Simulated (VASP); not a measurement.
# H₂S: training a force field on the fly

H₂S, molecule in box, 3 atoms in the cell. PBE, machine-learned force field trained on the fly; PAW potentials S, H (PBE set).

## Input

INCAR.step1:
```
SYSTEM = H2S
  ALGO = Fast
  ANDERSEN_PROB = 0.1
  EDIFF = 1E-5
  ENCUT = 260
  IBRION = 0
  ISIF = 2
  ISMEAR = 0
  ISYM = 0
  LCHARG = .False.
  LREAL = .False.
  LWAVE = .False.
  MDALGO = 1
  ML_CTIFOR = 1E-6
  ML_ICRITERIA = 0
  ML_LMLFF = .True.
  ML_MODE = train
  ML_NMDINT = 1
  ML_WTSIF = 1E-10
  NELM = 100
  NELMIN = 4
  NSW = 160
  POTIM = 0.7
  PREC = Normal
  RANDOM_SEED = 94425 0 0
  SIGMA = 0.05
  TEBEG = 300
```

INCAR.step2:
```
SYSTEM = H2S
  ALGO = Fast
  EDIFF = 1E-5
  ENCUT = 260
  IBRION = 0
  ISIF = 2
  ISMEAR = 0
  ISYM = 0
  LANGEVIN_GAMMA = 10 10
  LCHARG = .False.
  LREAL = .False.
  LWAVE = .False.
  MDALGO = 3
  ML_CTIFOR = 0.02
  ML_LMLFF = .True.
  ML_MODE = train
  ML_NMDINT = 2
  ML_WTSIF = 1E-10
  NELM = 100
  NELMIN = 4
  NSW = 2500
  POTIM = 0.7
  PREC = Normal
  RANDOM_SEED = 656967 0 0
  SIGMA = 0.05
  TEBEG = 180
  TEEND = 375
```

INCAR.step3:
```
SYSTEM = H2S
  ALGO = Fast
  EDIFF = 1E-5
  ENCUT = 260
  ISMEAR = 0
  ISYM = 0
  LCHARG = .False.
  LREAL = .False.
  LWAVE = .False.
  ML_LMLFF = .True.
  ML_MODE = refit
  NELM = 100
  NELMIN = 4
  PREC = Normal
  SIGMA = 0.05
```

INCAR.step4:
```
SYSTEM = H2S
  ENCUT = 260
  IBRION = -1
  ISMEAR = 0
  ISYM = 0
  LCHARG = .False.
  LWAVE = .False.
  ML_LMLFF = .True.
  ML_MODE = run
  NSW = 0
  NWRITE = 2
  PREC = Normal
  SIGMA = 0.05
```

INCAR.step5:
```
SYSTEM = H2S
  ALGO = Fast
  EDIFF = 1E-5
  ENCUT = 260
  ISMEAR = 0
  ISYM = 0
  LCHARG = .False.
  LREAL = .False.
  LWAVE = .False.
  NELM = 100
  NELMIN = 4
  PREC = Normal
  SIGMA = 0.05
```

INCAR.step6:
```
SYSTEM = H2S
  EDIFFG = -2E-4
  ENCUT = 260
  IBRION = 2
  ISIF = 2
  ISMEAR = 0
  ISYM = 0
  LCHARG = .False.
  LWAVE = .False.
  ML_LMLFF = .True.
  ML_MODE = run
  NSW = 300
  NWRITE = 0
  PREC = Normal
  SIGMA = 0.05
```

INCAR.step9, as INCAR.step6 but for:
```
- EDIFFG = -2E-4
- IBRION = 2
- ISIF = 2
- NSW = 300
+ IBRION = 5
+ NFREE = 2
+ NSW = 1
+ POTIM = 0.01
```

KPOINTS:
```
k-points
0
Gamma
  1 1 1
```

POSCAR.step1:
```
H2S
1.0
    7.5000000000      0.0000000000      0.0000000000
    0.0000000000      8.0000000000      0.0000000000
    0.0000000000      0.0000000000      7.0000000000
S H
1 2
Direct
    0.5725933300      0.4473874900      0.5464428600
    0.5195800100      0.6071750000      0.5348000000
    0.4274066700      0.3928250000      0.4535571400
```

Commands (each step's output is kept before the next begins):
```
cat potpaw_PBE.64/S/POTCAR potpaw_PBE.64/H/POTCAR > POTCAR
cp INCAR.step1 INCAR
cp POSCAR.step1 POSCAR
mpirun -np 4 vasp_gam > vasp.out
cp ML_ABN ../ML_AB
cp CONTCAR POSCAR
cp ../ML_AB ML_AB
cp INCAR.step2 INCAR
mpirun -np 4 vasp_gam > vasp.out
cp ML_ABN ../ML_AB
cp CONTCAR POSCAR
cp ../ML_AB ML_AB
cp INCAR.step3 INCAR
mpirun -np 4 vasp_gam > vasp.out
cp ML_FFN ../ML_FF
cp ../ML_FF ML_FF
rm ML_AB
cp INCAR.step4 INCAR
mpirun -np 4 vasp_gam > vasp.out
cp INCAR.step5 INCAR
mpirun -np 4 vasp_gam > vasp.out
cp INCAR.step6 INCAR
mpirun -np 4 vasp_gam > vasp.out
cp CONTCAR ../POSCAR.min
cp CONTCAR POSCAR
cp INCAR.step5 INCAR
mpirun -np 4 vasp_gam > vasp.out
cp INCAR.step4 INCAR
mpirun -np 4 vasp_gam > vasp.out
cp INCAR.step9 INCAR
mpirun -np 4 vasp_gam > vasp.out
# HESSEMAT: energy, positions and Cartesian Hessian from this step
cp HESSEMAT ../HESSEMAT
```

## Result

- Force error of the fit (eV/Å): 0.014
- Energy error of the fit (eV/atom): 0.0005
- DFT steps: 166

The training runs are MD at 180 to 375 K, 1.9 ps in all.

Between the relaxed minimum and a frame of the training run, the force field gives 0.113 eV and DFT 0.089 eV.

ML_LOGFILE.step1:
```
# STATUS This line describes the overall status of each step.
# STATUS
# STATUS nstep ..... MD time step or input structure counter
# STATUS state ..... One-word description of step action
# STATUS             - "accurate"  (1) : Errors are low, force field is used
# STATUS             - "threshold" (2) : Errors exceeded threshold, structure is sampled from ab initio
# STATUS             - "learning"  (3) : Stored configurations are used for training force field
# STATUS             - "critical"  (4) : Errors are high, ab initio sampling and learning is enforced
# STATUS             - "predict"   (5) : Force field is used in prediction mode only, no error checking
# STATUS             - "predfast"  (6) : Prediction mode only, no error checking, no error estimates
# STATUS             - "interval"  (7) : Errors exceeded threshold, but too close to last sampling (ML_NMDINT)
# STATUS is ........ Integer representation of above one-word description (integer in parenthesis)
# STATUS doabin .... Perform ab initio calculation (T/F)
# STATUS iff ....... Force field available (T/F, False after startup hints to possible convergence problems)
[... 34 lines left out ...]
BEEF                  157   7.62561506E-05   1.44429555E-02   8.00212659E-03   1.00000000E-06   8.05398779E-02   5.01700669E-02
BEEF                  158   8.73185326E-05   1.69509124E-02   9.57697792E-03   1.00000000E-06   9.66757758E-02   5.67787016E-02
BEEF                  159   9.80417161E-05   1.93625894E-02   1.09739155E-02   1.00000000E-06   1.04626961E-01   6.12155735E-02
BEEF                  160   1.11467897E-04   2.26157571E-02   1.24692958E-02   1.00000000E-06   1.13858765E-01   6.62654905E-02
ERR                   157   2.16231485E-03   2.65960019E-01   2.09112304E+00
ERR                   158   2.16199478E-03   2.65013187E-01   2.07189315E+00
ERR                   159   2.15462789E-03   2.64523746E-01   2.08478931E+00
ERR                   160   2.15023586E-03   2.64093782E-01   2.07196865E+00
```

ML_LOGFILE.step2:
```
# STATUS This line describes the overall status of each step.
# STATUS
# STATUS nstep ..... MD time step or input structure counter
# STATUS state ..... One-word description of step action
# STATUS             - "accurate"  (1) : Errors are low, force field is used
# STATUS             - "threshold" (2) : Errors exceeded threshold, structure is sampled from ab initio
# STATUS             - "learning"  (3) : Stored configurations are used for training force field
# STATUS             - "critical"  (4) : Errors are high, ab initio sampling and learning is enforced
# STATUS             - "predict"   (5) : Force field is used in prediction mode only, no error checking
# STATUS             - "predfast"  (6) : Prediction mode only, no error checking, no error estimates
# STATUS             - "interval"  (7) : Errors exceeded threshold, but too close to last sampling (ML_NMDINT)
# STATUS is ........ Integer representation of above one-word description (integer in parenthesis)
# STATUS doabin .... Perform ab initio calculation (T/F)
# STATUS iff ....... Force field available (T/F, False after startup hints to possible convergence problems)
[... 30 lines left out ...]
SPRSC                   0       160       160 S         18        18 H         33        33
SPRSC                1721       165       165 S         23        21 H         43        41
BEEF                 2497   3.70877895E-05   3.45613532E-03   1.93713643E-03   2.00000000E-02   7.34512261E-02   3.78733300E-02
BEEF                 2498   3.95728751E-05   3.49636569E-03   1.96486628E-03   2.00000000E-02   7.18918518E-02   3.68685942E-02
BEEF                 2499   4.19664745E-05   3.51760473E-03   1.93506990E-03   2.00000000E-02   7.02679763E-02   3.59295038E-02
BEEF                 2500   4.37442822E-05   3.32014333E-03   1.84139885E-03   2.00000000E-02   6.88288218E-02   3.51487984E-02
ERR                     0   5.07145345E-05   4.66637113E-03   1.30570590E+00
ERR                  1721   6.69172778E-05   4.33244413E-03   1.40246698E+00
```

ML_LOGFILE.step3:
```
# STATUS This line describes the overall status of each step.
# STATUS
# STATUS nstep ..... MD time step or input structure counter
# STATUS state ..... One-word description of step action
# STATUS             - "accurate"  (1) : Errors are low, force field is used
# STATUS             - "threshold" (2) : Errors exceeded threshold, structure is sampled from ab initio
# STATUS             - "learning"  (3) : Stored configurations are used for training force field
# STATUS             - "critical"  (4) : Errors are high, ab initio sampling and learning is enforced
# STATUS             - "predict"   (5) : Force field is used in prediction mode only, no error checking
# STATUS             - "predfast"  (6) : Prediction mode only, no error checking, no error estimates
# STATUS             - "interval"  (7) : Errors exceeded threshold, but too close to last sampling (ML_NMDINT)
# STATUS is ........ Integer representation of above one-word description (integer in parenthesis)
# STATUS doabin .... Perform ab initio calculation (T/F)
# STATUS iff ....... Force field available (T/F, False after startup hints to possible convergence problems)
[... 19 lines left out ...]
# BEEF bee_max_stress ... Bayesian error estimate of stresses (max) (kB)
# BEEF bee_ave_stress ... Bayesian error estimate of stresses (average) (kB)
# BEEF              nstep       bee_energy    bee_max_force    bee_ave_force        threshold   bee_max_stress   bee_ave_stress
# BEEF                  2                3                4                5                6                7                8
# SPRSC This line shows the results of sparsification regarding the number
# SPRSC of reference structures and local reference configurations.
# SPRSC
STATUS                  0  learning  3      T      F         0         0
STATUS                  1  accurate  1      F      T         1         1
SPRSC                   0       165       165 S         21        21 H         41        41
ERR                     0   4.96619963E-04   1.44566151E-02   8.66289095E-02
```

Limits: the nuclei move classically; the refit leaves out ML_WTSIF, which the training sets, so it also fits the stress of the vacuum and its force errors grow; set it there too.

VASP 6.6.1 took 76 s on 4 cores (Intel Xeon Platinum 8488C (Sapphire Rapids)), a shared host.
